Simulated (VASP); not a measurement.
# WSe2: which input changes matter

Aim: change the input of a sound run on WSe2 piece by piece and see what each change does. All runs use PBEsol. The start is a cell from a database of measured crystal structures.

Calculated with VASP 6.6.1; PBEsol; plane waves and PAW (W, Se).

The database entry behind the starting cell differs from later determinations by our own check (a about 0.2 % long), so it need not match the best structure at ambient conditions.

## (1) The structure

Symmetry: P6_3/mmc, No. 194, hexagonal system. Conventional cell: a = 3.290 Å, b = 3.290 Å, c = 12.970 Å, α = 90.00°, β = 90.00°, γ = 120.00°. Nearest to W lie 6 Se at 2.53 Å. Nearest to Se lie 3 W at 2.53 Å. Farther neighbours and most contacts between anions are not listed.

## (2) Reference run

A single point writes out density, ELF and potential. PBEsol restores the gradient expansion of exchange and is tuned for the cells of solids.

INCAR

```
SYSTEM = WSe2
PREC = Accurate
ENCUT = 400
EDIFF = 1E-06
NELM = 100
ISMEAR = -1
SIGMA = 0.05
LREAL = .FALSE.
ALGO = Normal
GGA = PS
NBANDS = 24
LASPH = .TRUE.
LORBIT = 11
LWAVE = .FALSE.
LCHARG = .TRUE.
ISIF = 2
LELF = .TRUE.
LVHAR = .TRUE.
```

POSCAR

```
WSe2
1.0
    3.2900000000      0.0000000000      0.0000000000
   -1.6450000000      2.8492235785      0.0000000000
    0.0000000000      0.0000000000     12.9700000000
W Se
2 4
Direct
    0.3333333333      0.6666666667      0.2500000000
    0.6666666667      0.3333333333      0.7500000000
    0.3333333333      0.6666666667      0.6210000000
    0.6666666667      0.3333333333      0.1210000000
    0.3333333333      0.6666666667      0.8790000000
    0.6666666667      0.3333333333      0.3790000000
```

KPOINTS

```
Automatic mesh
0
Gamma
7 7 2
0 0 0
```

The projector-augmented-wave data sets are W and Se (PBE family, release 64).

Run with:

```console
mpirun -np 4 vasp_std
```

The program printed:

```text
[banner, memory and clock lines left out]
running    4 mpi-ranks, on    1 nodes
 distrk:  each k-point on    4 cores,    1 groups
 distr:  one band on    1 cores,    4 groups

 POSCAR found type information on POSCAR W Se
 POSCAR found :  2 types and       6 ions
|                                                                             |
|               ----> ADVICE to this user running VASP <----                  |
|                                                                             |
|     You enforced a specific xc type in the INCAR file but a different       |
|     [... a line on the potential file left out ...]
|     I HOPE YOU KNOW WHAT YOU ARE DOING!                                     |
|                                                                             |

 LDA part: xc-table for (Slater+PW92), standard interpolation
 POSCAR, INCAR and KPOINTS ok, starting setup
 FFT: planning ... GRIDC
 FFT: planning ... GRID_SOFT
 FFT: planning ... GRID
 WAVECAR not read
 entering main loop
       N       E                     dE             d eps       ncg     rms          rms(c)
DAV:   1     0.154490473032E+03    0.15449E+03   -0.13485E+04   768   0.106E+03
DAV:   2    -0.366524685236E+02   -0.19114E+03   -0.18429E+03  1056   0.237E+02
DAV:   3    -0.485039988059E+02   -0.11852E+02   -0.11759E+02  1008   0.592E+01
DAV:   4    -0.487305185636E+02   -0.22652E+00   -0.22577E+00  1016   0.881E+00
DAV:   5    -0.487355454862E+02   -0.50269E-02   -0.50220E-02  1040   0.107E+00    0.322E+01
DAV:   6    -0.471219105142E+02    0.16136E+01   -0.76627E+00  1128   0.131E+01    0.127E+01
DAV:   7    -0.468601929224E+02    0.26172E+00   -0.40457E+00  1048   0.103E+01    0.797E+00
DAV:   8    -0.466679813424E+02    0.19221E+00   -0.62932E-01  1080   0.475E+00    0.587E-01
DAV:   9    -0.466665220119E+02    0.14593E-02   -0.53809E-02  1000   0.125E+00    0.415E-01
DAV:  10    -0.466658041387E+02    0.71787E-03   -0.55178E-03  1032   0.420E-01    0.227E-01
DAV:  11    -0.466657654060E+02    0.38733E-04   -0.69582E-04   928   0.137E-01    0.162E-01
DAV:  12    -0.466657649417E+02    0.46434E-06   -0.20149E-04  1096   0.807E-02    0.357E-02
DAV:  13    -0.466657661498E+02   -0.12081E-05   -0.15268E-05  1128   0.209E-02    0.102E-02
DAV:  14    -0.466657660152E+02    0.13461E-06   -0.11363E-06   696   0.635E-03
   1 F= -.46665766E+02 E0= -.46665765E+02  d E =-.135545E-05
```

It took 7.8 s on 4 MPI ranks of Intel Xeon 6975P-C (Granite Rapids), shared host; peak memory 0.56 GiB.

Lines that name or quote the potential files are left out of all logs, and their timing lines are given in words.

From OUTCAR (step 2):

```text
ion  position               nearest neighbor table
   1  0.333  0.667  0.250-   4 2.53   6 2.53   4 2.53   6 2.53   4 2.53   6 2.53
   2  0.667  0.333  0.750-   3 2.53   5 2.53   3 2.53   5 2.53   3 2.53   5 2.53
   3  0.333  0.667  0.621-   2 2.53   2 2.53   2 2.53
   4  0.667  0.333  0.121-   1 2.53   1 2.53   1 2.53
   5  0.333  0.667  0.879-   2 2.53   2 2.53   2 2.53
   6  0.667  0.333  0.379-   1 2.53   1 2.53   1 2.53

  LATTYP: Found a hexagonal cell.
 ALAT       =     3.2900000000
 C/A-ratio  =     3.9422492401

 Subroutine GETGRP returns: Found 24 space group operations
 (whereof 12 operations were pure point group operations)

The static configuration has the point symmetry D_3d.
 The point group associated with its full space group is D_6h.

 Found     16 irreducible k-points:

   k-points           NKPTS =     16   k-points in BZ     NKDIM =     16   number of bands    NBANDS=     24

   dimension x,y,z NGX =    24 NGY =   24 NGZ =   90
   dimension x,y,z NGXF=    48 NGYF=   48 NGZF=  180

   ENCUT  =  400.0 eV  29.40 Ry    5.42 a.u.   5.37  5.37 21.15*2*pi/ulx,y,z

   NELECT =      36.0000    total number of electrons

 k-points in reciprocal lattice and weights: Automatic mesh
   0.00000000  0.00000000  0.00000000       0.010
   0.14285714  0.00000000  0.00000000       0.061
   0.28571429  0.00000000  0.00000000       0.061
   0.42857143  0.00000000  0.00000000       0.061
   0.14285714  0.14285714  0.00000000       0.061
   0.28571429  0.14285714  0.00000000       0.122
   0.42857143  0.14285714  0.00000000       0.061
   0.28571429  0.28571429  0.00000000       0.061
   0.00000000  0.00000000  0.50000000       0.010
[...]
0.42857143  0.14285714  0.50000000       0.061
   0.28571429  0.28571429  0.50000000       0.061

 average (electrostatic) potential at core
       1 -40.5037       2 -40.5037       3 -53.1939       4 -53.1939       5 -53.1939
       6 -53.1939

 E-fermi :   5.6584

 k-point     1 :       0.0000    0.0000    0.0000
  band No.  band energies     occupation
    ...
     14       3.6760      2.00000
     15       3.6760      2.00000
     16       4.0381      2.00000
     17       4.1470      2.00000
     18       5.1664      1.99989
     19       7.8217      0.00000
     20       7.8218      0.00000
     21       7.8742      0.00000
     22       7.8743      0.00000
     23       7.9229      0.00000
    ...

 k-point     2 :       0.1429    0.0000    0.0000
  band No.  band energies     occupation
    ...
     14       3.2187      2.00000
     15       3.4430      2.00000
     16       4.0784      2.00000
     17       4.2611      2.00000
     18       4.6640      2.00000
     19       7.0018      0.00000
     20       7.3728      0.00000
     21       7.5368      0.00000
     22       7.5530      0.00000
     23       7.6468      0.00000
    ...

 k-point     3 :       0.2857    0.0000    0.0000
  band No.  band energies     occupation
    ...
     14       3.3931      2.00000
     15       3.4866      2.00000
     16       3.5058      2.00000
     17       3.6167      2.00000
     18       3.8063      2.00000
     19       6.5060      0.00000
     20       7.0904      0.00000
     21       7.3189      0.00000
     22       7.4305      0.00000
     23       7.5509      0.00000
    ...

  Total       -1.4523318     -1.4523318     -0.5958521      0.0000000      0.0000000     -0.0000000
  in kB      -19.1387695    -19.1387695     -7.8521146      0.0000000      0.0000000     -0.0000000
  external PRESSURE =     -15.3765512 kB  Pullay stress =       0.0000000 kB

  energy-cutoff  :      400.00
  volume of cell :      121.58
      direct lattice vectors                 reciprocal lattice vectors
     3.290000000  0.000000000  0.000000000     0.303951368  0.175486404  0.000000000
    -1.645000000  2.849223579  0.000000000     0.000000000  0.350972808  0.000000000
     0.000000000  0.000000000 12.970000000     0.000000000  0.000000000  0.077101002

 POSITION                                       TOTAL-FORCE (eV/Angst)
 -----------------------------------------------------------------------------------
     -0.00000      1.89948      3.24250         0.000000     -0.000000     -0.000000
      1.64500      0.94974      9.72750        -0.000000     -0.000000     -0.000000
     -0.00000      1.89948      8.05437        -0.000000      0.000000      0.151857
      1.64500      0.94974      1.56937         0.000000      0.000000      0.151857
     -0.00000      1.89948     11.40063        -0.000000      0.000000     -0.151857
      1.64500      0.94974      4.91563         0.000000     -0.000000     -0.151857
 -----------------------------------------------------------------------------------
    total drift:                               -0.000000      0.000000     -0.000000

  FREE ENERGIE OF THE ION-ELECTRON SYSTEM (eV)
  ---------------------------------------------------
  free  energy   TOTEN  =       -46.6657660152 eV

  energy  without entropy=      -46.6657646598  energy(sigma->0) =      -46.66576534

 total charge
# of ion       s       p       d       tot
------------------------------------------
    1        0.535   0.620   4.215   5.370
    2        0.535   0.620   4.215   5.370
    3        1.477   2.338   0.071   3.886
    4        1.477   2.338   0.071   3.886
    5        1.477   2.338   0.071   3.886
    6        1.477   2.338   0.071   3.886
--------------------------------------------------
tot          6.977  10.594   8.712  26.283

[... 3 further parts left out ...]
```

The gap is read on the k-mesh alone, so it is an upper bound where the band edges lie off the mesh. The PAW data sets were made with PBE, which is usual practice but a small mismatch for other functionals. The data set W keeps the semicore shell frozen, which is cheaper and a little less accurate.

This step gave:

| Quantity | Value |
| --- | --- |
| electronic steps | 14 |
| electrons | 36 |
| bands | 24 |
| irreducible k points | 16 |
| symmetry operations | 24 |
| free energy (TOTEN) | -46.67 eV |
| Fermi energy | 5.658 eV |
| pressure | -1.538 GPa |
| metallic | no |
| valence top at k | 0, 0, 0 |
| conduction bottom at k | 0.1429, 0.1429, 0 |
| least direct gap at k | 0.2857, 0.2857, 0 |
| gap on the k-mesh | 1.080 eV |
| least direct gap on the k-mesh | 1.949 eV |

Force by atom:

```tsv
atom	x (eV/Å)	y (eV/Å)	z (eV/Å)	size
W1	0.000	0.000	0.000	0.000
W2	0.000	0.000	0.000	0.000
Se3	0.000	0.000	0.152	0.152
Se4	0.000	0.000	0.152	0.152
Se5	0.000	0.000	-0.152	0.152
Se6	0.000	0.000	-0.152	0.152
```

Electrostatic potential energy in the ac plane at fractional y = 0.333, with atoms of W and Se within 0.2 Å of it. With pseudopotentials it is smooth inside the atoms' cores, unlike the true potential.

Ten even steps from '_' (-48 eV) to '@' (4 eV), each cell a mean:
```
@@@@@@@@@@@@@@@@@@@@@@@@@@@@@@@@@@
@@@@%%%%%%@@@@@@@@@@@@@@@@@@@@@@@@
%%%%######%%%%@@@@@@@@@@@@@@@@@@@@
%%%%%%%%%%%%%%%%%%%%%%%%%%%%%%%%%%
%%%%@@@@@@%%%%##**++++++++++****##
##%%@@@@@@%%##**==----::::--==++**
##%%@@@@@@%%##**++==--------==++**
%%%%%%%%%%%%%%%%####********####%%
%%%%######%%%%%%@@@@@@@@@@@@@@@@%%
%%%%######%%%%@@@@@@@@@@@@@@@@@@@@
@@@@@@@@@@@@@@@@@@@@@@@@@@@@@@@@@@
@@@@@@@@@@@@@@@@@@@@@@@@@@@@@@@@@@
@@@@@@@@@@@@@@@@@@@@@@%%%%@@@@@@@@
@@@@@@@@@@@@@@%%**==::::::::==##%%
%%@@@@@@@@@@%%++____::==--..__::**
%%@@@@@@@@%%%%**--____....__..==##
%%%%%%%%%%%%%%%%%%##********##%%%%
####******####%%%%@@@@@@@@@@@@%%%%
############%%%%%%%%%%%%%%%%%%%%%%
%%%%%%%%%%%%%%%%##++------==++##%%
%%@@@@@@@@%%%%++..__..--::____::**
%%@@@@@@@@@@%%**::____::::____--##
@@@@@@@@@@@@@@@@%%**++++++++##%%@@
@@@@@@@@@@@@@@@@@@@@@@@@@@@@@@@@@@
```
Columns run along a (3.3 Å; values clipped at the 3rd and 97th percentile), rows up along c (13.0 Å). Atoms in or near the plane, at fractional coordinates: W at (0.67, 0.75), Se at (0.67, 0.12), Se at (0.67, 0.38).

Valence density in the ac plane at fractional y = 0.333, with atoms of W and Se within 0.2 Å of it. It is the smooth field of the valence electrons, not physical close to the nuclei.

Values in e/Å³, 24 rows by 14 columns, each cell a mean:
```
0.08 0.09 0.10 0.09 0.08 0.07 0.06 0.05 0.04 0.04 0.04 0.05 0.05 0.06
0.21 0.26 0.29 0.29 0.24 0.18 0.13 0.09 0.07 0.06 0.06 0.08 0.10 0.15
0.38 0.46 0.50 0.49 0.43 0.33 0.25 0.18 0.15 0.13 0.13 0.16 0.20 0.28
0.41 0.45 0.47 0.47 0.43 0.38 0.33 0.30 0.28 0.28 0.28 0.28 0.31 0.35
0.33 0.32 0.31 0.31 0.32 0.36 0.41 0.48 0.54 0.57 0.56 0.50 0.44 0.38
0.31 0.25 0.23 0.24 0.28 0.38 0.52 0.62 0.70 0.79 0.75 0.66 0.57 0.45
0.31 0.26 0.25 0.25 0.28 0.37 0.48 0.58 0.65 0.71 0.68 0.61 0.54 0.42
0.36 0.37 0.37 0.37 0.36 0.36 0.37 0.40 0.44 0.46 0.45 0.42 0.38 0.36
0.42 0.48 0.51 0.50 0.46 0.38 0.31 0.25 0.22 0.21 0.21 0.23 0.27 0.33
0.33 0.41 0.45 0.44 0.38 0.28 0.20 0.15 0.11 0.10 0.10 0.12 0.17 0.23
0.15 0.18 0.20 0.20 0.17 0.13 0.09 0.07 0.05 0.04 0.05 0.06 0.07 0.10
0.06 0.06 0.06 0.06 0.06 0.05 0.05 0.06 0.06 0.06 0.06 0.06 0.06 0.05
0.07 0.05 0.04 0.04 0.06 0.09 0.15 0.21 0.27 0.31 0.30 0.24 0.18 0.12
0.19 0.11 0.08 0.09 0.14 0.28 0.47 0.67 0.79 0.81 0.81 0.74 0.58 0.37
0.34 0.20 0.15 0.16 0.26 0.49 0.73 0.76 0.45 0.10 0.24 0.62 0.79 0.63
0.38 0.25 0.20 0.22 0.31 0.50 0.71 0.79 0.65 0.45 0.53 0.73 0.78 0.61
0.33 0.28 0.26 0.27 0.30 0.37 0.45 0.53 0.57 0.59 0.58 0.55 0.49 0.41
0.33 0.36 0.38 0.38 0.35 0.31 0.28 0.26 0.25 0.25 0.25 0.25 0.27 0.29
0.32 0.33 0.34 0.33 0.33 0.32 0.32 0.32 0.33 0.33 0.33 0.32 0.32 0.32
0.34 0.27 0.23 0.24 0.30 0.42 0.55 0.67 0.71 0.70 0.70 0.70 0.62 0.48
0.38 0.24 0.19 0.20 0.30 0.53 0.75 0.77 0.47 0.13 0.27 0.64 0.80 0.65
0.29 0.17 0.12 0.13 0.22 0.43 0.67 0.79 0.65 0.45 0.54 0.74 0.76 0.56
0.13 0.08 0.06 0.07 0.10 0.19 0.33 0.49 0.62 0.68 0.66 0.57 0.41 0.26
0.05 0.04 0.04 0.04 0.05 0.06 0.09 0.12 0.15 0.17 0.16 0.14 0.11 0.08
```
Columns run along a (3.3 Å), rows up along c (13.0 Å). Atoms in or near the plane, at fractional coordinates: W at (0.67, 0.75), Se at (0.67, 0.12), Se at (0.67, 0.38).

ELF in the ac plane at fractional y = 0.333, with atoms of W and Se within 0.2 Å of it. It is the smooth field of the valence electrons, not physical close to the nuclei.

Ten even steps from '0' (0.00) to '9' (0.93), each cell a mean:
```
23444311000000001
67887754210000124
78888776432112346
77777765432223356
45555443211111123
23443221000000011
23444321100000012
56666654322222234
77777776432222356
78888765321111246
56777642100000013
11221100011111100
20000124678888764
63101478999999998
74213689987667898
74223578887667888
42112356776667765
22222222222222222
22111233444444443
53212467887777877
75223688886557888
74112589998888998
52001368999999997
10000012456666432
```
Columns run along a (3.3 Å), rows up along c (13.0 Å). Atoms in or near the plane, at fractional coordinates: W at (0.67, 0.75), Se at (0.67, 0.12), Se at (0.67, 0.38).

The pressure is -1.54 GPa and the largest force 0.152 eV/Å, so the cell is not at a minimum at these settings.

## (3) Self-consistent run (PBEsol), changed input

A single point gives energy, forces and stress at these settings. Some settings are moved from the usual, to see what they do.

INCAR

```
SYSTEM = WSe2
PREC = Accurate
ENCUT = 400
EDIFF = 1E-05
NELM = 100
ISMEAR = -1
SIGMA = 0.05
LREAL = .FALSE.
ALGO = Normal
GGA = PS
NBANDS = 24
LASPH = .TRUE.
LORBIT = 11
LWAVE = .FALSE.
LCHARG = .FALSE.
KPAR = 4
ISIF = 2
```

POSCAR is that of step 2.

KPOINTS is that of step 2.

Run with:

```console
mpirun -np 4 vasp_std
```

The program printed:

```text
[banner, memory and clock lines left out]
running    4 mpi-ranks, on    1 nodes
 distrk:  each k-point on    1 cores,    4 groups
 distr:  one band on    1 cores,    1 groups

 POSCAR found type information on POSCAR W Se
 POSCAR found :  2 types and       6 ions
 [... a notice as in an earlier step ...]

 LDA part: xc-table for (Slater+PW92), standard interpolation
 POSCAR, INCAR and KPOINTS ok, starting setup
 FFT: planning ... GRIDC
 FFT: planning ... GRID_SOFT
 FFT: planning ... GRID
 WAVECAR not read
 entering main loop
       N       E                     dE             d eps       ncg     rms          rms(c)
[... 1 cycle as in an earlier step ...]
DAV:   2    -0.366524685235E+02   -0.19114E+03   -0.18429E+03  1056   0.237E+02
[... 1 cycle as in an earlier step ...]
DAV:   4    -0.487305185635E+02   -0.22652E+00   -0.22577E+00  1016   0.881E+00
[... 1 cycle as in an earlier step ...]
DAV:   6    -0.471219105141E+02    0.16136E+01   -0.76627E+00  1128   0.131E+01    0.127E+01
[... 1 cycle as in an earlier step ...]
DAV:   8    -0.466679813423E+02    0.19221E+00   -0.62932E-01  1080   0.475E+00    0.587E-01
DAV:   9    -0.466665220117E+02    0.14593E-02   -0.53809E-02  1000   0.125E+00    0.415E-01
[... 1 cycle as in an earlier step ...]
DAV:  11    -0.466657654061E+02    0.38733E-04   -0.69582E-04   928   0.137E-01    0.162E-01
DAV:  12    -0.466657649417E+02    0.46440E-06   -0.20149E-04  1096   0.807E-02    0.357E-02
DAV:  13    -0.466657659033E+02   -0.96168E-06   -0.12803E-05   656   0.209E-02
   1 F= -.46665766E+02 E0= -.46665765E+02  d E =-.135465E-05
```

Wall time 9.6 s (4 MPI ranks); peak memory 0.88 GiB.

OUTCAR, selected parts (step 3):

```text
 Found     16 irreducible k-points:

   NELECT =      36.0000    total number of electrons

 E-fermi :   5.6581

 k-point     1 :       0.0000    0.0000    0.0000
  band No.  band energies     occupation
    ...
     14       3.6758      2.00000
     15       3.6758      2.00000
     16       4.0378      2.00000
     17       4.1469      2.00000
     18       5.1661      1.99989
     19       7.8216      0.00000
     20       7.8216      0.00000
     21       7.8740      0.00000
     22       7.8742      0.00000
     23       7.9227      0.00000
    ...

 k-point     2 :       0.1429    0.0000    0.0000
  band No.  band energies     occupation
    ...
     14       3.2186      2.00000
     15       3.4429      2.00000
     16       4.0781      2.00000
     17       4.2610      2.00000
     18       4.6638      2.00000
     19       7.0016      0.00000
     20       7.3725      0.00000
     21       7.5366      0.00000
     22       7.5528      0.00000
     23       7.6466      0.00000
    ...

  Total       -1.4511977     -1.4511977     -0.5903404     -0.0000000      0.0000000      0.0000000
  in kB      -19.1238249    -19.1238249     -7.7794823     -0.0000000      0.0000000      0.0000000
  external PRESSURE =     -15.3423774 kB  Pullay stress =       0.0000000 kB

 POSITION                                       TOTAL-FORCE (eV/Angst)
 -----------------------------------------------------------------------------------
     -0.00000      1.89948      3.24250         0.000000     -0.000000     -0.000000
      1.64500      0.94974      9.72750         0.000000      0.000000     -0.000000
     -0.00000      1.89948      8.05437         0.000000     -0.000000      0.152451
      1.64500      0.94974      1.56937        -0.000000      0.000000      0.152451
     -0.00000      1.89948     11.40063         0.000000     -0.000000     -0.152451
      1.64500      0.94974      4.91563        -0.000000      0.000000     -0.152451
 -----------------------------------------------------------------------------------
    total drift:                               -0.000000      0.000000     -0.000000

  FREE ENERGIE OF THE ION-ELECTRON SYSTEM (eV)
  ---------------------------------------------------
  free  energy   TOTEN  =       -46.6657659033 eV

  energy  without entropy=      -46.6657645487  energy(sigma->0) =      -46.66576523

 total charge
# of ion       s       p       d       tot
------------------------------------------
    1        0.535   0.620   4.215   5.370
    2        0.535   0.620   4.215   5.370
    3        1.477   2.338   0.071   3.886
    4        1.477   2.338   0.071   3.886
    5        1.477   2.338   0.071   3.886
    6        1.477   2.338   0.071   3.886
--------------------------------------------------
tot          6.977  10.593   8.713  26.283

[... 9 parts as in an earlier step ...]

[... 5 further parts left out ...]
```

Numbers from this step:

* electronic steps: 13
* pressure: -1.534 GPa

Force by atom:

```tsv
atom	x (eV/Å)	y (eV/Å)	z (eV/Å)	size
W1	0.000	0.000	0.000	0.000
W2	0.000	0.000	0.000	0.000
Se3	0.000	0.000	0.152	0.152
Se4	0.000	0.000	0.152	0.152
Se5	0.000	0.000	-0.152	0.152
Se6	0.000	0.000	-0.152	0.152
```

Energy and pressure equal those of the reference run, within 0.01 meV an atom and 0.01 GPa.

The run ends at a pressure of -1.53 GPa, with forces up to 0.15 eV/Å.

(Part 1 of 3 ends here.)

[Lines on the potential files, build, host, timing and source positions are cut from VASP's logs without a mark.]

[Logs are printed without paths, hosts, clocks, repeated set-up lines and the standing remarks that a program may print on its own settings, such as how far it seeks lower states.]

[Hosts, paths, dates, database ids (printed as entryN), source tags and the programs' standing remarks are cut or masked in the printed files.]

[A measured line is paired with the nearest computed mode of its activity, which favours agreement.]

[In band tables of VASP the shares of atoms and orbitals are scaled to a sum of 1 inside the atoms' spheres.]
